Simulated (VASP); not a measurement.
# KLaSe2 (C2/m) in VASP: settings compared, part 2 of 2

VASP 6.6.1.

## Step 3: Single point, r2SCAN (uniaxial_x strain -5.5%)

Contents of POSCAR:

```
KLaSe2
1.0
    2.0982820602      1.2814086231      7.6052941643
   -2.0982820602      1.2814086231      7.6052941643
    0.0000000000     -2.5628172462      7.6052941643
K La Se
1 1 2
Direct
    1.0000000000      0.0000000000      0.0000000000
    0.5000000000      0.5000000000      0.5000000000
    0.2432275371      0.2432275371      0.2324936153
    0.7567724629      0.7567724629      0.7675063847
```

Contents of INCAR.step1:

```
  PREC = Accurate
  ENCUT = 520
  ISMEAR = 0
  SIGMA = 0.01
  LREAL = False
  LASPH = True
  NELM = 100
  NBANDS = 24
  GGA = PE
  ALGO = Normal
  EDIFF = 1E-4
  LWAVE = True
  LCHARG = False
```

Contents of INCAR.step2:

```
  PREC = Accurate
  ENCUT = 520
  EDIFF = 1E-6
  ISMEAR = 0
  SIGMA = 0.01
  LREAL = False
  LASPH = True
  NELM = 100
  ALGO = Normal
  ISIF = 2
  LWAVE = False
  LCHARG = True
  METAGGA = R2SCAN
  LMIXTAU = True
  LELF = True
  LVHAR = True
  NBANDS = 24
  ISTART = 1
```

Contents of KPOINTS:

```
Automatic mesh
0
Gamma
  6 6 6
```

Potentials or basis: VASP PAW PBE potentials, release 64 (K_sv, La, Se).

Run with:

```sh
$ cat potpaw_PBE.64/K_sv/POTCAR potpaw_PBE.64/La/POTCAR potpaw_PBE.64/Se/POTCAR > POTCAR
$ cp INCAR.step1 INCAR
$ mpirun -np 1 vasp_std > vasp.out
$ cp INCAR.step2 INCAR
$ mpirun -np 1 vasp_std > vasp.out
```

OUTCAR:

```text
PREC = Accurate
   ENCUT = 520
   EDIFF = 1E-6
   ISMEAR = 0
   LREAL = False
   LASPH = True
   NELM = 100
   ISIF = 2
   METAGGA = R2SCAN
   ISTART = 1

 ion  position               nearest neighbor table
   1  0.000  0.000  0.000-   4 3.25   4 3.25   3 3.25   3 3.25
   2  0.500  0.500  0.500-   3 2.98   3 2.98   4 2.98   4 2.98   3 3.03   4 3.03
   3  0.243  0.243  0.232-   2 2.98   2 2.98   2 3.03   1 3.25   1 3.25
   4  0.757  0.757  0.768-   2 2.98   2 2.98   2 3.03   1 3.25   1 3.25

  LATTYP: Found a base centered monoclinic cell.
 ALAT       =     7.6884517386
 B/A-ratio  =     0.5458269445
 C/A-ratio  =     1.0438372872
 COS(beta)  =    -0.3193345720

  Lattice vectors:

 A1 = (   2.0982820602,   3.8442258693,   0.0000000000)
 A2 = (  -2.0982820602,   3.8442258693,   0.0000000000)
 A3 = (   0.0000000000,  -2.5628172462,   7.6052941643)

Analysis of symmetry for initial positions (statically):
=====================================================================
 Subroutine PRICEL returns:
 Original cell was already a primitive cell.

 Routine SETGRP: Setting up the symmetry group for a
 base centered monoclinic supercell.

 Subroutine GETGRP returns: Found  4 space group operations
 (whereof  4 operations were pure point group operations)
 out of a pool of  4 trial point group operations.

The static configuration has the point symmetry C_2h.

Analysis of symmetry for dynamics (positions and initial velocities):
=====================================================================
 Subroutine PRICEL returns:
 Original cell was already a primitive cell.

 Routine SETGRP: Setting up the symmetry group for a
 base centered monoclinic supercell.

 Subroutine GETGRP returns: Found  4 space group operations
 (whereof  4 operations were pure point group operations)
 out of a pool of  4 trial point group operations.

[... 116 lines left out ...]
   NUPDOWN=      -1.0000    fix difference up-down
   EMIN   =  10.00;   EMAX   =-10.00  energy-range for DOS
   EFERMI =   0.00;   METHOD = LEGACY
   ISMEAR =     0;   SIGMA  =   0.01  broadening in eV -4-tet -1-fermi 0-gaus
   EFERMI_NEDOS =   21; number of points for ismear=-14 and -15
   IALGO  =     38    algorithm
   IMIX   =      4    mixing-type and parameters
     AMIX     =   0.40;   BMIX     =  1.00
     AMIX_MAG =   1.60;   BMIX_MAG =  1.00
  volume/ion in A,a.u.               =      30.67       206.99
  Fermi-wavevector in a.u.,A,eV,Ry     =   1.045968  1.976594 14.885453  1.094050
  Thomas-Fermi vector in A             =   2.180787
   LORBIT       =      0    0 simple, 1 ext, 2 COOP (PROOUT), +10 PAW based schemes
   METAGGA = R2SCAN    functional components
   LHFCALC =     F    Hartree Fock is set to
   AEXX    =    0.0000 exact exchange contribution
   IVDW    =     0    specifies the selected vdW correction
   LEPSILON=     F    determine dielectric tensor
   LRPA    =     F    only Hartree local field effects (RPA)
 non-spin polarized calculation
 Gauss-broadening in eV      SIGMA  =   0.01
  energy-cutoff  :      520.00
  volume of cell :      122.69
 maximum number of plane-waves:      3320
   NGX = 29   NGY = 29   NGZ = 29

 number of electron      32.0000000 magnetization

 Free energy of the ion-electron system (eV)
  ---------------------------------------------------
  ext. energy  EPLUGINS =         0.00000000
  ---------------------------------------------------
  free energy    TOTEN  =       -72.72514708 eV

  energy without entropy =      -72.72514708  energy(sigma->0) =      -72.72514708

 E-fermi :   2.5142     XC(G=0):  -9.1172

 val. band max:        2.3649177655   @ k =   0.0000   0.0000   0.0000
 cond. band min:       4.6936194273   @ k =   0.5000   0.5000   0.0000
 fundamental gap:      2.3287016618
 Fermi energy:         2.5141693801

 k-point     1 :       0.0000    0.0000    0.0000
  band No.  band energies     occupation
      1     -30.1108      2.00000
      2     -27.8096      2.00000
      3     -13.7224      2.00000
      4     -13.2756      2.00000
      5     -13.2598      2.00000
      6     -10.6563      2.00000
[... 637 lines left out ...]
     23       6.4573      0.00000
     24       6.5806      0.00000

 [... further k-points ...]
[... 5 lines left out ...]
  --------------------------------------------------------------------------------------
  -------------------------------------------------------------------------------------
  Total        3.4178211      0.9407868      1.0475396      0.0000000      0.4436712      0.0000000
  in kB       44.6314633     12.2852223     13.6792494      0.0000000      5.7936611      0.0000000
  external PRESSURE =      23.5319783 kB  Pullay stress =       0.0000000 kB

 VOLUME and BASIS-vectors are now :
 -----------------------------------------------------------------------------
  energy-cutoff  :      520.00
  volume of cell :      122.69
      direct lattice vectors                 reciprocal lattice vectors
     2.098282060  1.281408623  7.605294164     0.238290175  0.130065198  0.043829118
    -2.098282060  1.281408623  7.605294164    -0.238290175  0.130065198  0.043829118
     0.000000000 -2.562817246  7.605294164     0.000000000 -0.260130397  0.043829118

 POSITION                                       TOTAL-FORCE (eV/Angst)
 -----------------------------------------------------------------------------------
      0.00000      0.00000      0.00000         0.000000      0.000000      0.000000
      0.00000      0.00000     11.40794         0.000000      0.000000      0.000000
      0.00000      0.02751      5.46782         0.000000     -0.000067     -0.016981
      0.00000     -0.02751     17.34807         0.000000      0.000067      0.016981
 -----------------------------------------------------------------------------------
    total drift:                                0.000000      0.000000      0.000000

  FREE ENERGIE OF THE ION-ELECTRON SYSTEM (eV)
  ---------------------------------------------------
  free  energy   TOTEN  =       -72.7251470839 eV

  energy  without entropy=      -72.7251470839  energy(sigma->0) =      -72.72514708
```

OUTCAR.step1:

```text
PREC = Accurate
   ENCUT = 520
   ISMEAR = 0
   LREAL = False
   LASPH = True
[... 879 lines left out ...]
      0.00000      0.00000      0.00000         0.000000      0.000000     -0.000000
      0.00000      0.00000     11.40794         0.000000      0.000000      0.000000
      0.00000      0.02751      5.46782         0.000000      0.002939     -0.045584
      0.00000     -0.02751     17.34807         0.000000     -0.002939      0.045584
 -----------------------------------------------------------------------------------
    total drift:                               -0.000000     -0.000000     -0.000000

  FREE ENERGIE OF THE ION-ELECTRON SYSTEM (eV)
  ---------------------------------------------------
  free  energy   TOTEN  =       -20.1444119674 eV

  energy  without entropy=      -20.1444119674  energy(sigma->0) =      -20.14441197
```

Run time: 32 min. Hardware: 1 thread of Intel Xeon 6975P-C (Granite Rapids), shared host; peak memory 0.71 GiB.

What came out:

| Item | Value |
| --- | --- |
| Free energy | -72.7251 eV |
| Pressure | 2.4 GPa |
| Largest force | 0.017 eV/Å |
| Band gap on the k mesh | 2.33 eV, indirect (least direct gap 2.62 eV) |

Forces in eV/Å, atoms in the order of the input:
```
K    0.000  0.000  0.000
La   0.000  0.000  0.000
Se   0.000  0.000 -0.017
Se   0.000  0.000  0.017
```

Levels at points of the mesh, in eV from the valence-band top:
```tsv
k point	band 13	band 14	band 15	band 16	band 17	band 18	band 19	band 20
(0.00, 0.00, 0.00)	-1.35	-0.40	-0.20	0.00	3.39	3.69	3.85	3.87
(0.50, 0.00, 0.00)	-1.43	-1.39	-0.81	-0.56	2.86	3.73	3.78	3.86
(0.50, 0.50, 0.00)	-1.33	-1.21	-0.65	-0.29	2.33	3.69	3.83	3.89
(0.00, 0.00, 0.50)	-1.42	-1.15	-0.91	-0.36	2.78	3.70	3.83	3.86
(0.50, 0.00, 0.50)	-1.38	-1.28	-0.58	-0.48	2.39	3.72	3.78	3.92
(0.50, 0.50, 0.50)	-1.28	-1.23	-0.33	-0.13	3.50	3.60	3.92	3.94
```

Caveat: the PAW data sets were made with another functional, which shifts forces and pressure a little; spin-orbit coupling is left out, which moves the levels of the heavy elements.
